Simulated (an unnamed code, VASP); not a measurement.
# Cross-check of PdPt2 (Pt-Pd-Pt stack, (100) layers) between VASP and the unnamed code, part 2 of 2

Wanted: the spread between two codes on one cell, functional and k mesh. Of the first pair: The structure shown is the start of the unnamed-code relaxation below; VASP solves that cell, so the two are compared at the walk's first step.

VASP 6.6.1 and the unnamed code.

So far: Set-up; the unnamed code: relaxation, PBE; VASP: single point, PBE, start cell, pair 1.

### 3. VASP: single point, PBE, start cell, pair 1 (continued)

Level of this step: PBE; plane waves and PAW (Pt, Pd) (VASP).

Numbers of over 12 decimals in the logs are rounded to 6 here.

OUTCAR, selected parts (step 3):

```text
ion  position               nearest neighbor table
   1  1.000  1.000  0.170-   3 2.80   3 2.80   3 2.80   3 2.80
   2  1.000  1.000  0.301-   3 2.80   3 2.80   3 2.80   3 2.80
   3  0.500  0.500  0.236-   1 2.80   1 2.80   1 2.80   1 2.80   2 2.80   2 2.80   2 2.80   2 2.80

  LATTYP: Found a simple tetragonal cell.
 ALAT       =     2.6655790000
 C/A-ratio  =    11.8473322306

 Subroutine GETGRP returns: Found 16 space group operations
 (whereof  8 operations were pure point group operations)

The static configuration has the point symmetry C_4v.
 The point group associated with its full space group is D_4h.

 Found     28 irreducible k-points:

   k-points           NKPTS =     28   k-points in BZ     NKDIM =     28   number of bands    NBANDS=     21

   dimension x,y,z NGX =    18 NGY =   18 NGZ =  210
   dimension x,y,z NGXF=    36 NGYF=   36 NGZF=  420

   ENCUT  =  400.0 eV  29.40 Ry    5.42 a.u.   4.35  4.35 51.50*2*pi/ulx,y,z

   NELECT =      30.0000    total number of electrons

 k-points in reciprocal lattice and weights: Automatic mesh
   0.00000000  0.00000000  0.00000000       0.007
   0.08333333  0.00000000  0.00000000       0.028
   0.16666667  0.00000000  0.00000000       0.028
   0.25000000  0.00000000  0.00000000       0.028
   0.33333333  0.00000000  0.00000000       0.028
   0.41666667  0.00000000  0.00000000       0.028
   0.50000000  0.00000000  0.00000000       0.014
   0.08333333  0.08333333  0.00000000       0.028
   0.16666667  0.08333333  0.00000000       0.056
[...]
0.50000000  0.41666667  0.00000000       0.028
   0.50000000  0.50000000  0.00000000       0.007

 dipolmoment           0.000000      0.000000     -0.000000 electrons x Angstroem

 average (electrostatic) potential at core
       1 -75.9214       2 -75.9214       3 -82.9531

 E-fermi :  -2.4661

 k-point     1 :       0.0000    0.0000    0.0000
  band No.  band energies     occupation
    ...
     10      -4.6822      2.00000
     11      -3.2209      2.00000
     12      -3.2209      2.00000
     13      -3.1145      2.00005
     14      -2.6523      2.03273
     15      -2.2667     -0.04968
     16      -2.2667     -0.04968
     17      -2.2076     -0.06961
     18      -2.0760     -0.01867
     19      -0.7787     -0.00000
    ...

 k-point     2 :       0.0833    0.0000    0.0000
  band No.  band energies     occupation
    ...
     11      -3.7239      2.00000
     12      -3.4484      2.00000
     13      -2.9703      2.00211
     14      -2.8344      2.02578
     15      -2.4730      1.05822
     16      -2.2243     -0.07084
     17      -2.1487     -0.04733
     18      -2.0664     -0.01605
     19      -0.0704     -0.00000
     20       3.1825      0.00000
    ...

 k-point     3 :       0.1667    0.0000    0.0000
  band No.  band energies     occupation
    ...
     12      -3.7904      2.00000
     13      -3.3858      2.00000
     14      -2.9203      2.00606
     15      -2.8198      2.03135
     16      -2.5310      1.51837
     17      -2.1774     -0.06014
     18      -1.2614     -0.00000
     19       1.1144     -0.00000
     20       3.6085      0.00000
     21       3.9940      0.00000

  Total       -0.0158119     -0.0158119     -0.2350316      0.0000000      0.0000000      0.0000000
  in kB       -0.1129012     -0.1129012     -1.6781920      0.0000000      0.0000000      0.0000000
  external PRESSURE =      -0.6346648 kB  Pullay stress =       0.0000000 kB

  energy-cutoff  :      400.00
  volume of cell :      224.39
      direct lattice vectors                 reciprocal lattice vectors
     2.665579000  0.000000000  0.000000000     0.375153016  0.000000000  0.000000000
     0.000000000  2.665579000  0.000000000     0.000000000  0.375153016  0.000000000
     0.000000000  0.000000000 31.580000000     0.000000000  0.000000000  0.031665611

 POSITION                                       TOTAL-FORCE (eV/Angst)
 -----------------------------------------------------------------------------------
      2.66558      2.66558      5.37041         0.000000     -0.000000      0.037713
      2.66558      2.66558      9.51959         0.000000      0.000000     -0.037713
      1.33279      1.33279      7.44500         0.000000      0.000000     -0.000000
 -----------------------------------------------------------------------------------
    total drift:                                0.000321      0.000321     -0.000007

  FREE ENERGIE OF THE ION-ELECTRON SYSTEM (eV)
  ---------------------------------------------------
  free  energy   TOTEN  =       -15.8718997295 eV

  energy  without entropy=      -15.8681650849  energy(sigma->0) =      -15.87065485

 vacuum level on the upper side and lower side of the slab         3.262         3.262

 total charge
# of ion       s       p       d       tot
------------------------------------------
    1        0.667   0.419   8.040   9.126
    2        0.667   0.419   8.040   9.126
    3        0.468   0.521   8.484   9.473
--------------------------------------------------
tot          1.803   1.359  24.564  27.726

[... 3 further parts left out ...]
```

The run ends at a pressure of -0.06 GPa, with forces up to 0.038 eV/Å.

### 4. Differences

Known differences besides the potentials themselves: the unnamed code cuts the interaction across the vacuum, VASP repeats the sheet with a dipole correction (LDIPOL); the data sets hold 54 valence electrons in the unnamed code (on its PAW soft_1 files) and 30 in VASP; the cutoff is 420 eV in the unnamed code and 400 eV in VASP. Total energies have different zeros and are not compared.

The largest component of a force difference here is 10 meV/Å. Where the cell holds vacuum, a pressure given here is an average over it and none of the material.

### 5. The unnamed code: relaxation, PBE

This run makes the geometry at which the two programs are then compared.

The structure compared here is the end of the unnamed-code relaxation.

This is the run of step 2 again, met here at its other cell.

### 6. VASP: single point, PBE, relaxed cell, pair 2

The same cell, functional, mesh and smearing now go to VASP, with its own data sets.

Input file INCAR:

```
SYSTEM = PdPt2
PREC = Accurate
ENCUT = 400
EDIFF = 1E-06
NELM = 120
ISMEAR = 1
SIGMA = 0.2
LREAL = .FALSE.
ALGO = Normal
GGA = PE
NBANDS = 21
LASPH = .TRUE.
LORBIT = 11
LWAVE = .FALSE.
LCHARG = .FALSE.
ISIF = 2
LDIPOL = .TRUE.
IDIPOL = 3
DIPOL = 0.5 0.5 0.236
LVHAR = .TRUE.
GGA_COMPAT = .FALSE.
NELMDL = -8
KPAR = 2
```

Input file POSCAR:

```
PdPt2
1.0
    2.6717298678      0.0000000000      0.0000000000
    0.0000000000      2.6717298678      0.0000000000
    0.0000000000      0.0000000000     31.5799999848
Pt Pd
2 1
Direct
    0.0000000000      0.0000000000      0.1704207732
    0.0000000000      0.0000000000      0.3010801770
    0.5000000000      0.5000000000      0.2357504751
```

Input file KPOINTS:

```
Automatic mesh
0
Gamma
12 12 1
0 0 0
```

PAW data sets: Pt and Pd (PBE family, release 64).

Launch:

```sh
$ mpirun -np 2 vasp_std
```

Log:

```text
[... set-up lines as in an earlier step ...]
 entering main loop
       N       E                     dE             d eps       ncg     rms          rms(c)
DAV:   1     0.186672747901E+03    0.18667E+03   -0.10186E+04  1192   0.908E+02
DAV:   2    -0.678152912936E+01   -0.19345E+03   -0.18449E+03  1750   0.202E+02
DAV:   3    -0.167386730982E+02   -0.99571E+01   -0.94456E+01  1369   0.506E+01
DAV:   4    -0.169128408869E+02   -0.17417E+00   -0.17218E+00  1575   0.708E+00
[...]
DAV:  24    -0.158724299620E+02   -0.40866E-05   -0.28317E-07   796   0.467E-03    0.818E-04
DAV:  25    -0.158724312793E+02   -0.13173E-05   -0.52955E-08   821   0.157E-03    0.445E-04
DAV:  26    -0.158724317083E+02   -0.42898E-06   -0.12816E-08   808   0.611E-04
   1 F= -.15872432E+02 E0= -.15871108E+02  d E =-.397184E-02
```

From OUTCAR (step 6):

```text
  Total       -0.1672329     -0.1672329     -0.1234085      0.0000000      0.0000000      0.0000000
  in kB       -1.1885980     -1.1885980     -0.8771186      0.0000000      0.0000000      0.0000000
  external PRESSURE =      -1.0847715 kB  Pullay stress =       0.0000000 kB

 POSITION                                       TOTAL-FORCE (eV/Angst)
 -----------------------------------------------------------------------------------
      0.00000      0.00000      5.38189         0.000000      0.000000      0.010449
      0.00000      0.00000      9.50811        -0.000000      0.000000     -0.010449
      1.33586      1.33586      7.44500        -0.000000      0.000000      0.000000
 -----------------------------------------------------------------------------------
    total drift:                                0.000000      0.000000     -0.000001

  FREE ENERGIE OF THE ION-ELECTRON SYSTEM (eV)
  ---------------------------------------------------
  free  energy   TOTEN  =       -15.8724317083 eV

  energy  without entropy=      -15.8684598706  energy(sigma->0) =      -15.87110776

[... 1 part as in an earlier step ...]

[... 2 further parts left out ...]
[key lines of the parts left out:]
E-fermi :  -2.4769
```

The run ends at a pressure of -0.11 GPa, with forces up to 0.010 eV/Å.

### 7. Comparison

What differs besides the data sets and the points named for the pairs above, as far as they apply: the data sets hold 54 valence electrons in the unnamed code (on its PAW soft_1 files) and 30 in VASP. Total energies have different zeros and are not compared.

The largest component of a force difference here is 10 meV/Å. Where the cell holds vacuum, a pressure given here is an average over it and none of the material.

### 8. Summary of results

```yaml
r_m_s_force_difference_single_point_pbe_start_cell_pair_1: 4.8 meV/Å
r_m_s_force_difference_single_point_pbe_relaxed_cell_pair_2: 4.9 meV/Å
```

In words: The r.m.s. force difference is 4.9 meV/Å (single point, PBE, relaxed cell, pair 2), within the 12 meV/Å picked in this series as the mark of a large difference. The data sets hold unlike numbers of valence electrons (54 in the unnamed code and 30 in VASP), so part of the differences may come from the potentials. Such differences can come from data sets, numerical settings and the points named under the comparisons, not from the functional's error against experiment.

[Lines on the potential files, build, host, timing and source positions are cut from VASP's logs without a mark.]

[Logs are printed without paths, hosts, clocks, repeated set-up lines and the standing remarks that a program may print on its own settings, such as how far it seeks lower states.]

[Hosts, paths, dates, database ids (printed as entryN), source tags and the programs' standing remarks are cut or masked in the printed files.]

[VASP runs that did not converge can be left out without a line of their own.]
